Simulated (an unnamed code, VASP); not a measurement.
# Cross-check of H26C12S3O7 between VASP and the unnamed code

Aim: how closely do two programs agree when they are given the same cell, functional and k mesh? The cell is taken from a series of runs on this material, whose earlier steps may have relaxed, scaled, displaced or heated it; both programs get it as it stands.

Calculated with the unnamed code; plane waves, with VASP 6.6.1 beside it; PBEsol.

### Step 1. Set-up

The cell holds 192 atoms: 28 O, 12 S, 48 C and 104 H. Its edges and angles: a = 12.640 Å, b = 12.640 Å, c = 12.640 Å, α = 90.0°, β = 90.0°, γ = 90.0°.

### Step 2. VASP: single point, PBEsol

With cell and atoms fixed, the geometry can't cause a difference; cores, projectors, grids and the points listed under the comparison can.

Lines of VASP's logs that name or quote its potential files are left out.

The input, INCAR:

```
SYSTEM = H26C12S3O7
PREC = Accurate
ENCUT = 600
EDIFF = 1E-06
NELM = 120
ISMEAR = 0
SIGMA = 0.025
LREAL = Auto
ALGO = Normal
GGA = PS
NBANDS = 402
LORBIT = 11
LWAVE = .FALSE.
LCHARG = .FALSE.
ISIF = 2
LASPH = .TRUE.
GGA_COMPAT = .FALSE.
EFERMI = MIDGAP
```

The input, POSCAR:

```
H26C12S3O7
1.0
   12.6398000000      0.0000000000      0.0000000000
    0.0000000000     12.6398000000      0.0000000000
    0.0000000000      0.0000000000     12.6398000000
O S C H
28 12 48 104
Direct
    0.7925700000      0.2067500000      0.9411800000
    0.9058900000      0.3184100000      0.0617300000
    0.5784200000      0.7553000000      0.5589200000
    0.5196000000      0.7502400000      0.3678000000
    0.7359400000      0.2053700000      0.4269500000
    0.8068000000      0.0352800000      0.4921400000
    0.3159100000      0.6476700000      0.0327500000
    0.2701800000      0.6658300000      0.8387600000
    0.1353900000      0.3656600000      0.5237100000
    0.1991600000      0.4023500000      0.7116500000
    0.5943100000      0.4758200000      0.6341200000
    0.7630300000      0.3695200000      0.6048600000
    0.8416200000      0.8256000000      0.7648900000
    0.9713700000      0.6765100000      0.7410700000
    0.1119600000      0.0009100000      0.0143400000
    0.0597600000      0.9357600000      0.1918300000
    0.4797400000      0.3957400000      0.2865400000
    0.4013700000      0.2088400000      0.2969100000
    0.1497300000      0.6636600000      0.2892600000
    0.0197700000      0.5312300000      0.3548900000
    0.6863700000      0.9722000000      0.2352900000
    0.5790100000      0.9178500000      0.0720900000
    0.3288000000      0.0248400000      0.7125200000
    0.2843900000      0.1258300000      0.8857500000
    0.6305800000      0.8620600000      0.7502400000
    0.1583200000      0.8577700000      0.4077700000
    0.5358600000      0.6057100000      0.2067500000
    0.2494500000      0.3284600000      0.9404800000
    0.8836900000      0.2754500000      0.9562000000
    0.5334100000      0.8067900000      0.4649400000
[... 156 atom lines left out ...]
    0.1120700000      0.9087600000      0.3687800000
    0.1600100000      0.7888000000      0.3690600000
    0.5261200000      0.6683300000      0.2541200000
    0.5220100000      0.5393700000      0.2475700000
    0.2700500000      0.2529200000      0.9291800000
    0.2291500000      0.3609000000      0.8712400000
```

The input, KPOINTS:

```
Automatic mesh
0
Gamma
1 1 1
0 0 0
```

Potentials, in the order of the species: O, S, C and H (PBE family, release 64).

Started as:

```
> export OMP_NUM_THREADS=3
> mpirun -np 1 vasp_gam
```

Numbers of over 12 decimals in the logs are rounded to 6 here.

The program printed:

```text
[banner, memory and clock lines left out]
running    1 mpi-ranks, on    1 nodes
[...]
Offloading initialized ...    1 GPUs detected
[...]
|                                                                             |
|               ----> ADVICE to this user running VASP <----                  |
|                                                                             |
|     You enforced a specific xc type in the INCAR file but a different       |
|     [... a line on the potential file left out ...]
|     I HOPE YOU KNOW WHAT YOU ARE DOING!                                     |
|                                                                             |

 LDA part: xc-table for (Slater+PW92), standard interpolation
 POSCAR, INCAR and KPOINTS ok, starting setup
[...]
entering main loop
       N       E                     dE             d eps       ncg     rms          rms(c)
DAV:   1     0.443011513723E+04    0.44301E+04   -0.30289E+05   812   0.139E+03
DAV:   2    -0.656103300143E+03   -0.50862E+04   -0.48198E+04  1022   0.305E+02
DAV:   3    -0.117236710041E+04   -0.51626E+03   -0.51166E+03   992   0.101E+02
DAV:   4    -0.118498720690E+04   -0.12620E+02   -0.12556E+02  1024   0.173E+01
[...]
DAV:  17    -0.107047513997E+04   -0.58074E-05   -0.84008E-05  1008   0.176E-02    0.195E-02
DAV:  18    -0.107047513944E+04    0.52864E-06   -0.10152E-05   896   0.651E-03    0.105E-02
DAV:  19    -0.107047513892E+04    0.51982E-06   -0.47624E-06   832   0.735E-03
   1 F= -.10704751E+04 E0= -.10704751E+04  d E =0.000000E+00
```

Hardware: 1 × NVIDIA H100 80GB HBM3 (shared with other runs) with 1 MPI rank × 3 threads of AMD EPYC 7R13 (Zen 3), shared host.

OUTCAR, selected parts (step 2):

```text
  FREE ENERGIE OF THE ION-ELECTRON SYSTEM (eV)
  ---------------------------------------------------
  free  energy   TOTEN  =     -1070.4751389185 eV

  energy  without entropy=    -1070.4751389185  energy(sigma->0) =    -1070.47513892
```

The run ends at a pressure of 2.59 GPa, with forces up to 4.5 eV/Å.

### Step 3. The unnamed code: single point, PBEsol

The unnamed code runs on its default PAW (the set named soft_2) files.

The same cell, functional, mesh and smearing now go to the unnamed code, which takes its cutoff from its data sets.

The input, input.yaml:

```yaml
crystal:
  lattice:
    - [12.6398, 0.0, 0.0]
    - [0.0, 12.6398, 0.0]
    - [0.0, 0.0, 12.6398]
  atoms:
    - { symbol: O, position: [0.79257, 0.20675, 0.94118] }
    - { symbol: S, position: [0.88369, 0.27545, 0.9562] }
    - { symbol: O, position: [0.90589, 0.31841, 0.06173] }
    - { symbol: C, position: [0.87204, 0.38742, 0.8651] }
    - { symbol: C, position: [0.96757, 0.37732, 0.79293] }
    - { symbol: C, position: [0.98556, 0.25964, 0.77696] }
    - { symbol: C, position: [0.98771, 0.21263, 0.89211] }
    - { symbol: H, position: [0.7879, 0.38998, 0.83107] }
    - { symbol: H, position: [0.8849, 0.45778, 0.9105] }
    - { symbol: H, position: [0.03595, 0.4148, 0.83495] }
    - { symbol: H, position: [0.95706, 0.40426, 0.71551] }
    - { symbol: H, position: [0.91556, 0.2272, 0.73527] }
    - { symbol: H, position: [0.05093, 0.23542, 0.72255] }
    - { symbol: H, position: [0.0603, 0.23659, 0.92754] }
    - { symbol: H, position: [0.9703, 0.12475, 0.89132] }
    - { symbol: O, position: [0.57842, 0.7553, 0.55892] }
    - { symbol: S, position: [0.53341, 0.80679, 0.46494] }
    - { symbol: O, position: [0.5196, 0.75024, 0.3678] }
    - { symbol: C, position: [0.60585, 0.9208, 0.4525] }
    - { symbol: C, position: [0.53009, 0.00885, 0.41482] }
    - { symbol: C, position: [0.43717, 0.98764, 0.49126] }
    - { symbol: C, position: [0.41609, 0.86906, 0.49254] }
    - { symbol: H, position: [0.6312, 0.93699, 0.53016] }
    - { symbol: H, position: [0.67695, 0.90793, 0.40526] }
    - { symbol: H, position: [0.50535, 0.9956, 0.33613] }
    - { symbol: H, position: [0.55734, 0.08724, 0.4291] }
    - { symbol: H, position: [0.4589, 0.02004, 0.56388] }
    - { symbol: H, position: [0.36568, 0.03506, 0.47278] }
    - { symbol: H, position: [0.35563, 0.84676, 0.43157] }
    - { symbol: H, position: [0.38854, 0.83813, 0.56911] }
[... 156 atom lines left out ...]
    - { symbol: O, position: [0.53586, 0.60571, 0.20675] }
    - { symbol: H, position: [0.52612, 0.66833, 0.25412] }
    - { symbol: H, position: [0.52201, 0.53937, 0.24757] }
    - { symbol: O, position: [0.24945, 0.32846, 0.94048] }
    - { symbol: H, position: [0.27005, 0.25292, 0.92918] }
    - { symbol: H, position: [0.22915, 0.3609, 0.87124] }
kpoints:
  mp_grid: { grid: [1, 1, 1] }
hamiltonian:
  xc: pbesol
scf:
  occupations: { method: gaussian, width: 0.025 }
output:
  forces: true
  stress: true
  populations: intrinsic
  dos:
    method: { smearing: { sigma: 0.15 } }
    de: 0.1
    projected: { site_lists: { C: [C], H: [H], O: [O], S: [S] } }
  eigenvalues: true
  write_density: true
  write_potential: true
  volumetric_format: npy
```

Started as:

```
> dft run input.yaml --threads 8 --pin off --max-ram 15872MiB --backend cpu --events-out ev --progress --plain --runs-dir out
```

The program printed:

```text
Engine: dft, aarch64-unknown-linux-gnu
Pseudopotentials: kind: paw
Pseudopotential: O, paw, valence charge 6, recommended cutoff 420 eV (normal), O.paw
Pseudopotential: S, paw, valence charge 6, recommended cutoff 420 eV (normal), S.paw
Pseudopotential: C, paw, valence charge 4, recommended cutoff 420 eV (normal), C.paw
Pseudopotential: H, paw, valence charge 1, recommended cutoff 420 eV (normal), H.paw
Functional definition: PBEsol
  exchange = pbesol_x
  correlation = pbesol_c
Crystal: 192 atoms, lattice volume = 2019.392 Å³
Basis set: ecut = 420 eV, 39607 PW (Γ), exchange–correlation on 180×180×180 points (8 copies of the dense FFT grid, shifted against one another)
Bands: 460, of which v1, the nominal top of the filled ones, is band 268 counted from 1 (267 counted from 0)
Symmetry: 1 space group operations
Space group: P1 (ITA 1), of the structure as read, at distance tolerance 1.3e-4 Å
k-points: 1
Non-local potential: O, projectors of the file, l = 0: 2, l = 1: 2, l = 2: 1
Non-local potential: S, projectors of the file, l = 0: 2, l = 1: 2, l = 2: 2
Non-local potential: C, projectors of the file, l = 0: 2, l = 1: 2, l = 2: 1
Non-local potential: H, projectors of the file, l = 0: 2, l = 1: 1
PAW form: soft (Blöchl's): semilocal exchange-correlation on the pseudo side does not see the compensation charge
PAW frozen core: O, regenerated for the run's functional, and the local potential with it (the file was generated under x = pbe(κ = 0.804, μ = 0.219515), c = pbe(β = 0.066725))
PAW frozen core: S, regenerated for the run's functional, and the local potential with it (the file was generated under x = pbe(κ = 0.804, μ = 0.219515), c = pbe(β = 0.066725))
PAW frozen core: C, regenerated for the run's functional, and the local potential with it (the file was generated under x = pbe(κ = 0.804, μ = 0.219515), c = pbe(β = 0.066725))
PAW one-centre angular grid: O, 110 points (default); XC on 64 Gauss nodes
PAW one-centre angular grid: S, 110 points (default); XC on 64 Gauss nodes
PAW one-centre angular grid: C, 110 points (default); XC on 64 Gauss nodes
PAW one-centre angular grid: H, 110 points (default); XC on 64 Gauss nodes
Initial density: superposition of atomic densities (neutral atoms: chi_scale 0, normalization atom), corrected by the library's trained network
Initial wavefunctions: pseudopotential atomic-orbital guess
Functional: x = pbesol(κ = 0.804, μ = 0.123457), c = pbesol(β = 0.046)
SCF iter   1: F=—  HF=-39786.478452 eV  |F-HF|=—  |Δ(HF+E_count)|=         —  Δρ=6.10e-3  dr2=7.53e-1  ethr=1.77e-3  ⟨swp⟩=6.0  Hψ=2237  notcnv=0  defer=68
preconditioner: auto → Resta (q_TF=auto, 2.187 Å⁻¹)  ε∞=2.5  [insulator: Δε(μ)=5.128 eV  Ē_g=15.190 eV  σ=0.025 eV  W_gap=1.00  n_scr=364 (ndim 8)  ℏωp=18.7 eV  f_vac=0.230  D(μ)=0.00/eV (n_scr^D=0)  ε∞_Penn≈2.5]
SCF iter   2: F=—  HF=-39786.320990 eV  |F-HF|=—  |Δ(HF+E_count)|=   1.57e-1  Δρ=3.40e-3  dr2=1.80e-1  ethr=1.40e-4  ⟨swp⟩=2.0  Hψ=618  notcnv=0  defer=187
SCF iter   3: F=—  HF=-39786.325742 eV  |F-HF|=—  |Δ(HF+E_count)|=   4.75e-3  Δρ=1.54e-3  dr2=5.60e-2  ethr=3.36e-5  ⟨swp⟩=4.0  Hψ=546  notcnv=0  defer=187
SCF iter   4: F=—  HF=-39786.318838 eV  |F-HF|=—  |Δ(HF+E_count)|=   6.90e-3  Δρ=5.16e-4  dr2=5.61e-3  ethr=1.04e-5  ⟨swp⟩=2.0  Hψ=544  notcnv=0  defer=187
SCF iter   5: F=—  HF=-39786.319682 eV  |F-HF|=—  |Δ(HF+E_count)|=   8.44e-4  Δρ=2.11e-4  dr2=1.25e-3  ethr=1.05e-6  ⟨swp⟩=2.0  Hψ=798  notcnv=0  defer=187
SCF iter   6: F=—  HF=-39786.320275 eV  |F-HF|=—  |Δ(HF+E_count)|=   5.94e-4  Δρ=1.74e-4  dr2=5.87e-4  ethr=2.33e-7  ⟨swp⟩=2.0  Hψ=543  notcnv=0  defer=187
SCF iter   7: F=—  HF=-39786.320228 eV  |F-HF|=—  |Δ(HF+E_count)|=   4.73e-5  Δρ=3.65e-5  dr2=3.50e-5  ethr=1.09e-7  ⟨swp⟩=2.0  Hψ=538  notcnv=0  defer=187
SCF iter   8: F=—  HF=-39786.320599 eV  |F-HF|=—  |Δ(HF+E_count)|=   3.71e-4  Δρ=2.32e-5  dr2=9.53e-6  ethr=6.53e-9  ⟨swp⟩=2.0  Hψ=541  notcnv=0  defer=187
SCF iter   9: F=—  HF=-39786.320598 eV  |F-HF|=—  |Δ(HF+E_count)|=   2.43e-7  Δρ=6.07e-6  dr2=8.41e-7  ethr=1.78e-9  ⟨swp⟩=2.0  Hψ=537  notcnv=0  defer=187
SCF iter  10: F=—  HF=-39786.320599 eV  |F-HF|=—  |Δ(HF+E_count)|=   3.54e-7  Δρ=2.64e-6  dr2=1.51e-7  ethr=1.57e-10  ⟨swp⟩=2.0  Hψ=530  notcnv=0  defer=187
SCF iter  11: F=-39786.320599 eV  HF=-39786.320599 eV  |F-HF|=4.37e-8  |Δ(HF+E_count)|=   5.11e-8  Δρ=1.94e-6  dr2=6.98e-8  ethr=1.87e-11  ⟨swp⟩=22.0  Hψ=3915  notcnv=0
SCF 1 converged in 11 iterations: F = -39786.320599 eV  dr2 = 6.98e-8
  greatest PAW one-centre occupation: 0.881 electrons in one spin orbital (limit 2), on the O atom at site 165 (counted from 0), in its partial waves of l = 0
[...]
--- intrinsic populations: 192 sites ---
  site symbol       q [e]
     0      O      6.9232
     1      S      3.9770
     2      O      6.9011
     3      C      4.5630
     4      C      4.3329
     5      C      4.3204
     6      C      4.5818
     7      H      0.8007
     8      H      0.7849
     9      H      0.8280
    10      H      0.7848
    11      H      0.8192
    12      H      0.8087
    13      H      0.7786
    14      H      0.7885
    15      O      6.8985
    16      S      3.9127
    17      O      6.8887
    18      C      4.5947
    19      C      4.3384
    20      C      4.3370
    21      C      4.5912
    22      H      0.7786
    23      H      0.7770
[...]
184      H      0.6173
   185      H      0.6158
   186      O      6.8397
   187      H      0.6238
   188      H      0.6193
   189      O      6.8137
   190      H      0.6305
   191      H      0.6192
  spilling = 0.000000 (of n_electrons = 536.000000)
```

Run time: 20 s. Hardware: 8 threads of Arm Neoverse V2, shared host; peak memory 2.9 GiB.

### Step 4. Differences

Known differences besides the potentials themselves: the cutoff is 420 eV in the unnamed code and 600 eV in VASP (PREC = Accurate, projectors in real space); the unnamed code makes its cores anew for this functional, VASP keeps those of its PBE data sets. Total energies have different zeros and are not compared.

Compared:

```tsv
quantity	unnamed code	VASP	difference
pressure (GPa)	2.83	2.59	+0.24
gap on the k mesh (eV)	5.136	5.116	+0.020
```

Forces on 10 of the 192 atoms, those with the largest forces and the largest differences (eV/Å; atoms numbered as in POSCAR):

```tsv
atom	unnamed code x, y, z	VASP x, y, z
O4	0.177, -1.067, -1.257	0.214, -0.957, -1.041
O6	-0.454, -1.900, 1.396	-0.428, -1.666, 1.257
O13	-1.823, 0.391, 0.896	-1.577, 0.296, 0.838
S36	1.690, 3.136, 1.477	1.498, 3.184, 1.447
S40	1.289, -0.353, 2.315	1.213, -0.422, 2.279
C46	-0.513, -2.016, 2.094	-0.513, -2.011, 2.079
C55	2.067, 1.274, -1.081	2.083, 1.290, -1.098
C61	-2.025, 3.927, -0.857	-2.047, 3.888, -0.845
C80	2.360, 0.506, -2.428	2.362, 0.513, -2.405
H130	2.366, -0.810, 2.572	2.378, -0.818, 2.588
```

The forces differ by 43 meV/Å r.m.s., which is 5.1 % of the r.m.s. force of 0.843 eV/Å (both taken over all components). A gap on the mesh is an upper bound, since the band edges may lie between its points.

### Step 5. Results

```json
{"r.m.s. force difference (single point, PBEsol)": "5.1 % of the r.m.s. force"}
```

**Reading.** The r.m.s. force difference is 5.1 % of the r.m.s. force (single point, PBEsol), beyond the 3 % picked in this series as the mark of a large difference. What causes the difference of the single point, PBEsol pair stays open here. How closely two codes agree says nothing of how well the functional describes the real material.

[Lines on the potential files, build, host, timing and source positions are cut from VASP's logs without a mark.]

[Logs are printed without paths, hosts, clocks, repeated set-up lines and the standing remarks that a program may print on its own settings, such as how far it seeks lower states.]

[Hosts, paths, dates, database ids (printed as entryN), source tags and the programs' standing remarks are cut or masked in the printed files.]

[VASP runs that did not converge can be left out without a line of their own.]
